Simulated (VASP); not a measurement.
# Si in VASP: further runs

Aim: see how the results for Si move with the level of theory and the settings. Levels: PBE, LDA. Tasks: single point.

Program: VASP 6.6.1. These are calculated values, not measurements. Logs are shortened: lines on timing, memory, paths and dates and some standing lists are left out, and cuts for length are marked.

## 1. The sheet as given

The cell holds a sheet with vacuum, 1 atom: a = 2.399 Å, b = 2.418 Å, c = 23.800 Å, α = 90.00°, β = 90.00°, γ = 90.00°.

The cell was built by a generator and needn't be a form met in nature.

## 2. Single point, PBE

Input file INCAR:

```
SYSTEM = Si
  ALGO = Normal
  EDIFF = 1E-6
  ENCUT = 520
  GGA = PE
  ISIF = 2
  ISMEAR = -1
  LASPH = .True.
  LCHARG = .False.
  LREAL = .False.
  LWAVE = .False.
  NBANDS = 8
  NELM = 60
  PREC = Accurate
  SIGMA = 0.05
```

Input file KPOINTS:

```
k-points
0
Gamma
  11 11 1
  0 0 0
```

Input file POSCAR:

```
Si
1.0
    2.3993200000      0.0000000000      0.0000000000
    0.0000000000      2.4179400000      0.0000000000
    0.0000000000      0.0000000000     23.8000000000
Si
1
Direct
    0.5000000000      0.5000000000      0.2941200000
```

Potentials or basis: VASP PAW PBE potentials, release 64 (Si).

The run is started by

```sh
$ cat potpaw_PBE.64/Si/POTCAR > POTCAR
$ mpirun -np 1 vasp_std > vasp.out
```

OUTCAR:

```text
SYSTEM = Si
   EDIFF = 1E-6
   ENCUT = 520
   GGA = PE
   ISIF = 2
   ISMEAR = -1
   LASPH = .True.
   LREAL = .False.
   NELM = 60
   PREC = Accurate

 ion  position               nearest neighbor table
   1  0.500  0.500  0.294-

  LATTYP: Found a simple orthorhombic cell.
 ALAT       =     2.3993200000
 B/A-ratio  =     1.0077605322
 C/A-ratio  =     9.9194771852

  Lattice vectors:

 A1 = (   2.3993200000,   0.0000000000,   0.0000000000)
 A2 = (   0.0000000000,   2.4179400000,   0.0000000000)
 A3 = (   0.0000000000,   0.0000000000,  23.8000000000)

Analysis of symmetry for initial positions (statically):
=====================================================================
 Subroutine PRICEL returns:
 Original cell was already a primitive cell.

 Routine SETGRP: Setting up the symmetry group for a
 simple orthorhombic supercell.

 Subroutine GETGRP returns: Found  8 space group operations
 (whereof  4 operations were pure point group operations)
 out of a pool of  8 trial point group operations.

The static configuration has the point symmetry C_2v.
 The point group associated with its full space group is D_2h.

Analysis of symmetry for dynamics (positions and initial velocities):
=====================================================================
 Subroutine PRICEL returns:
 Original cell was already a primitive cell.

 Routine SETGRP: Setting up the symmetry group for a
 simple orthorhombic supercell.

 Subroutine GETGRP returns: Found  8 space group operations
 (whereof  4 operations were pure point group operations)
 out of a pool of  8 trial point group operations.

The dynamic configuration has the point symmetry C_2v.
 The point group associated with its full space group is D_2h.

 Subroutine INISYM returns: Found  8 space group operations
 (whereof  4 operations are pure point group operations),
 and found     1 'primitive' translations

----------------------------------------------------------------------------------------

                                     Primitive cell

  volume of cell :     138.0736

  direct lattice vectors                    reciprocal lattice vectors
     2.399320000  0.000000000  0.000000000     0.416784756  0.000000000  0.000000000
     0.000000000  2.417940000  0.000000000     0.000000000  0.413575192  0.000000000
     0.000000000  0.000000000 23.800000000     0.000000000  0.000000000  0.042016807

  length of vectors
     2.399320000  2.417940000 23.800000000     0.416784756  0.413575192  0.042016807

  position of ions in fractional coordinates (direct lattice)
     0.500000000  0.500000000  0.294120000

  ion indices of the primitive-cell ions
   primitive index   ion index
[... 73 lines left out ...]
   EDIFF  = 0.1E-05   stopping-criterion for ELM
   LREAL  =      F    real-space projection
   EDIFFG = 0.1E-04   stopping-criterion for IOM
   NSW    =      0    number of steps for IOM
   IBRION =     -1    ionic relax: 0-MD 1-quasi-New 2-CG
   NFREE  =      0    steps in history (QN), initial steepest desc. (CG)
   ISIF   =      2    stress and relaxation
   ISYM   =      2    0-nonsym 1-usesym 2-fastsym
   POTIM  = 0.5000    time-step for ionic-motion
   TEBEG  =    0.0;   TEEND  =   0.0 temperature during run
   PSTRESS=    0.0 pullay stress
   NELECT =       4.0000    total number of electrons
   NUPDOWN=      -1.0000    fix difference up-down
   EMIN   =  10.00;   EMAX   =-10.00  energy-range for DOS
   EFERMI =   0.00;   METHOD = LEGACY
   ISMEAR =    -1;   SIGMA  =   0.05  broadening in eV -4-tet -1-fermi 0-gaus
   EFERMI_NEDOS =   21; number of points for ismear=-14 and -15
   IALGO  =     38    algorithm
   IMIX   =      4    mixing-type and parameters
     AMIX     =   0.40;   BMIX     =  1.00
     AMIX_MAG =   1.60;   BMIX_MAG =  1.00
  volume/ion in A,a.u.               =     138.07       931.77
  Fermi-wavevector in a.u.,A,eV,Ry     =   0.502795  0.950145  3.439596  0.252803
  Thomas-Fermi vector in A             =   1.511992
   LORBIT       =      0    0 simple, 1 ext, 2 COOP (PROOUT), +10 PAW based schemes
   GGA     = PE    functional components
   LHFCALC =     F    Hartree Fock is set to
   AEXX    =    0.0000 exact exchange contribution
   IVDW    =     0    specifies the selected vdW correction
   LEPSILON=     F    determine dielectric tensor
   LRPA    =     F    only Hartree local field effects (RPA)
 non-spin polarized calculation
  energy-cutoff  :      520.00
  volume of cell :      138.07
 maximum number of plane-waves:      3772
 NGX is ok and might be reduce to    18
   NGX =  9   NGY =  9   NGZ = 89

 number of electron       4.0000001 magnetization

 Free energy of the ion-electron system (eV)
  ---------------------------------------------------
  ext. energy  EPLUGINS =         0.00000000
  ---------------------------------------------------
  free energy    TOTEN  =        -4.53726648 eV

  energy without entropy =       -4.53138149  energy(sigma->0) =       -4.53432399

 E-fermi :  -3.1529     XC(G=0):  -1.9027

 val. band max:       -3.2132813142   @ k =   0.3636   0.3636   0.0000
 cond. band min:      -3.0976008027   @ k =   0.0909   0.3636   0.0000
 fundamental gap:      0.1156805115
 Fermi energy:        -3.1529323988

 k-point     1 :       0.0000    0.0000    0.0000
  band No.  band energies     occupation
      1     -14.6365      2.00000
      2      -6.3115      2.00000
      3      -0.0763      0.00000
      4       1.2778      0.00000
      5       1.5586      0.00000
      6       2.2360      0.00000
      7       2.3662      0.00000
      8       3.8235      0.00000
[... 243 lines left out ...]
 k-point    24 :       0.4545    0.2727    0.0000
  band No.  band energies     occupation
      1      -7.8754      2.00000
      2      -5.7397      2.00000
      3      -0.1271      0.00000
      4       2.7385      0.00000
      5       3.5040      0.00000
      6       5.3217      0.00000
      7       7.5532      0.00000
      8       8.5364      0.00000

 [... further k-points ...]
[... 5 lines left out ...]
  --------------------------------------------------------------------------------------
  -------------------------------------------------------------------------------------
  Total        0.2372760     -0.1231825     -0.0015835      0.0000000      0.0000000      0.0000000
  in kB        2.7533017     -1.4293846     -0.0183746      0.0000000      0.0000000      0.0000000
  external PRESSURE =       0.4351808 kB  Pullay stress =       0.0000000 kB

 VOLUME and BASIS-vectors are now :
 -----------------------------------------------------------------------------
  energy-cutoff  :      520.00
  volume of cell :      138.07
      direct lattice vectors                 reciprocal lattice vectors
     2.399320000  0.000000000  0.000000000     0.416784756  0.000000000  0.000000000
     0.000000000  2.417940000  0.000000000     0.000000000  0.413575192  0.000000000
     0.000000000  0.000000000 23.800000000     0.000000000  0.000000000  0.042016807

 POSITION                                       TOTAL-FORCE (eV/Angst)
 -----------------------------------------------------------------------------------
      1.19966      1.20897      7.00006         0.000000      0.000000      0.000000
 -----------------------------------------------------------------------------------
    total drift:                               -0.000000     -0.000000     -0.000000

  FREE ENERGIE OF THE ION-ELECTRON SYSTEM (eV)
  ---------------------------------------------------
  free  energy   TOTEN  =        -4.5372664810 eV

  energy  without entropy=       -4.5313814913  energy(sigma->0) =       -4.53432399
```

OSZICAR:

```text
N       E                     dE             d eps       ncg     rms          rms(c)
DAV:   1     0.144016008289E+02    0.14402E+02   -0.15385E+03   576   0.337E+02
DAV:   2    -0.425433667712E+01   -0.18656E+02   -0.14994E+02   832   0.440E+01
DAV:   3    -0.470822823858E+01   -0.45389E+00   -0.45337E+00   840   0.985E+00
[... 11 lines left out ...]
DAV:  15    -0.453719276446E+01   -0.12522E-04   -0.24572E-06   752   0.626E-03    0.306E-03
DAV:  16    -0.453725786881E+01   -0.65104E-04   -0.10102E-05   680   0.612E-03    0.249E-03
DAV:  17    -0.453726048731E+01   -0.26185E-05   -0.37526E-08   720   0.737E-04    0.785E-04
DAV:  18    -0.453726619560E+01   -0.57083E-05   -0.39823E-07   648   0.171E-03    0.401E-04
DAV:  19    -0.453726648105E+01   -0.28545E-06   -0.26739E-08   760   0.582E-04
   1 F= -.45372665E+01 E0= -.45343240E+01  d E =-.588499E-02
```

It took 44 s on 1 thread of Intel Xeon 6975P-C, shared host; peak memory 0.23 GiB.

Results:

- Free energy: -4.5373 eV
- Band gap on the k mesh: none (metal or under the smearing width)

## 3. Single point, PBE

Input file INCAR:

```
SYSTEM = Si
ALGO = Normal
DIPOL = 0.5 0.5 0.294
EDIFF = 1E-7
ENCUT = 520
GGA = PE
IDIPOL = 3
ISIF = 2
ISMEAR = -1
LASPH = .TRUE.
LCHARG = .TRUE.
LDIPOL = .TRUE.
LELF = .TRUE.
LREAL = .FALSE.
LVACPOTAV = .TRUE.
LVHAR = .TRUE.
LWAVE = .FALSE.
NBANDS = 8
NELM = 60
PREC = Accurate
SIGMA = 0.05
```

Input file KPOINTS:

```
k-points
0
G
  11 11 1
  0 0 0
```

POSCAR is that of step 2.

Potentials or basis: VASP PAW PBE potentials, release 64 (Si).

The run is started by

```sh
$ cat potpaw_PBE.64/Si/POTCAR > POTCAR
$ mpirun -np 1 vasp_std > vasp.out
```

OUTCAR:

```text
SYSTEM = Si
   EDIFF = 1E-7
   ENCUT = 520
   GGA = PE
   ISIF = 2
   ISMEAR = -1
   LASPH = .TRUE.
   LREAL = .FALSE.
   NELM = 60
   PREC = Accurate

 ion  position               nearest neighbor table
   1  0.500  0.500  0.294-

  LATTYP: Found a simple orthorhombic cell.
 ALAT       =     2.3993200000
 B/A-ratio  =     1.0077605322
 C/A-ratio  =     9.9194771852

  Lattice vectors:

 A1 = (   2.3993200000,   0.0000000000,   0.0000000000)
 A2 = (   0.0000000000,   2.4179400000,   0.0000000000)
 A3 = (   0.0000000000,   0.0000000000,  23.8000000000)

Analysis of symmetry for initial positions (statically):
=====================================================================
 Subroutine PRICEL returns:
 Original cell was already a primitive cell.

 Routine SETGRP: Setting up the symmetry group for a
 simple orthorhombic supercell.

 Subroutine GETGRP returns: Found  8 space group operations
 (whereof  4 operations were pure point group operations)
 out of a pool of  8 trial point group operations.

The static configuration has the point symmetry C_2v.
 The point group associated with its full space group is D_2h.

Analysis of symmetry for dynamics (positions and initial velocities):
[... 165 lines left out ...]
 val. band max:       -3.2132574596   @ k =   0.3636   0.3636   0.0000
 cond. band min:      -3.0975837334   @ k =   0.0909   0.3636   0.0000
 fundamental gap:      0.1156737262
 Fermi energy:        -3.1529132017

 k-point     1 :       0.0000    0.0000    0.0000
  band No.  band energies     occupation
      1     -14.6364      2.00000
      2      -6.3115      2.00000
      3      -0.0766      0.00000
      4       1.2751      0.00000
      5       1.5883      0.00000
      6       2.2773      0.00000
      7       2.3573      0.00000
      8       3.8277      0.00000
[... 243 lines left out ...]
 k-point    24 :       0.4545    0.2727    0.0000
  band No.  band energies     occupation
      1      -7.8754      2.00000
      2      -5.7397      2.00000
      3      -0.1271      0.00000
      4       2.7386      0.00000
      5       3.5041      0.00000
      6       5.3217      0.00000
      7       7.5526      0.00000
      8       8.5337      0.00000

 [... further k-points ...]
[... 5 lines left out ...]
  --------------------------------------------------------------------------------------
  -------------------------------------------------------------------------------------
  Total        0.2372892     -0.1231825     -0.0016117      0.0000000      0.0000000      0.0000000
  in kB        2.7534550     -1.4293842     -0.0187018      0.0000000      0.0000000      0.0000000
  external PRESSURE =       0.4351230 kB  Pullay stress =       0.0000000 kB

 VOLUME and BASIS-vectors are now :
 -----------------------------------------------------------------------------
  energy-cutoff  :      520.00
  volume of cell :      138.07
      direct lattice vectors                 reciprocal lattice vectors
     2.399320000  0.000000000  0.000000000     0.416784756  0.000000000  0.000000000
     0.000000000  2.417940000  0.000000000     0.000000000  0.413575192  0.000000000
     0.000000000  0.000000000 23.800000000     0.000000000  0.000000000  0.042016807

 POSITION                                       TOTAL-FORCE (eV/Angst)
 -----------------------------------------------------------------------------------
      1.19966      1.20897      7.00006         0.000000      0.000000      0.000000
 -----------------------------------------------------------------------------------
    total drift:                               -0.000000     -0.000000      0.000003

  FREE ENERGIE OF THE ION-ELECTRON SYSTEM (eV)
  ---------------------------------------------------
  free  energy   TOTEN  =        -4.5372668378 eV

  energy  without entropy=       -4.5313817462  energy(sigma->0) =       -4.53432429

 vacuum level on the upper side and lower side of the slab         1.525         1.525
```

Run time: 55 s. Hardware: 1 thread of Intel Xeon 6975P-C, shared host; peak memory 0.24 GiB.

What came out:

```yaml
Free_energy: -4.5373 eV
Band_gap_on_the_k_mesh: none (metal or under the smearing width)
Work_function_of_the_upper_face: 4.68 eV
Work_function_of_the_lower_face: 4.68 eV
```

Levels at points of the mesh, in eV from the Fermi level:
```
           k point  band 1  band 2  band 3  band 4  band 5  band 6  band 7
(0.00, 0.00, 0.00)  -11.48   -3.16    3.08    4.43    4.74    5.43    5.51
```

## 4. Single point, LDA

Input file INCAR:

```
ALGO = Normal
DIPOL = 0.5 0.5 0.294
EDIFF = 1E-7
ENCUT = 520
GGA = CA
IDIPOL = 3
ISIF = 2
ISMEAR = -1
LASPH = T
LCHARG = F
LDIPOL = T
LREAL = F
LWAVE = F
NBANDS = 8
NELM = 100
PREC = Accurate
SIGMA = 0.05
```

Input file KPOINTS:

```
k-points
0
Gamma
  11 11 1
```

POSCAR is that of step 3.

Potentials or basis: VASP PAW LDA potentials, release 64 (Si).

The run is started by

```sh
$ cat potpaw_LDA.64/Si/POTCAR > POTCAR
$ mpirun -np 1 vasp_std > vasp.out
```

Wall time 52 s (1 thread of Intel Xeon 6975P-C, shared host); peak memory 0.19 GiB.

It converged, with:

- Free energy: -5.0033 eV
- Band gap on the k mesh: none (metal or under the smearing width)

Levels at points of the mesh, in eV from the Fermi level:
| k point | band 1 | band 2 | band 3 | band 4 | band 5 |
| --- | --- | --- | --- | --- | --- |
| (0.00, 0.00, 0.00) | -11.45 | -3.16 | 3.04 | 4.61 | 4.94 |

## 5. Summary

| level | potentials or basis | dipole correction | gap on the mesh (eV) |
| --- | --- | --- | --- |
| PBE | VASP PAW PBE potentials, release 64 (Si) | no | none |
| PBE | VASP PAW PBE potentials, release 64 (Si) | yes | none |
| LDA | VASP PAW LDA potentials, release 64 (Si) | yes | none |

Alike in all rows: task single point; no spin polarisation; cell as given; k mesh 11 × 11 × 1; cutoff (eV) 520; smearing fermi-dirac 0.05 eV.

Absolute energies hang on the potentials; compare differences alone.
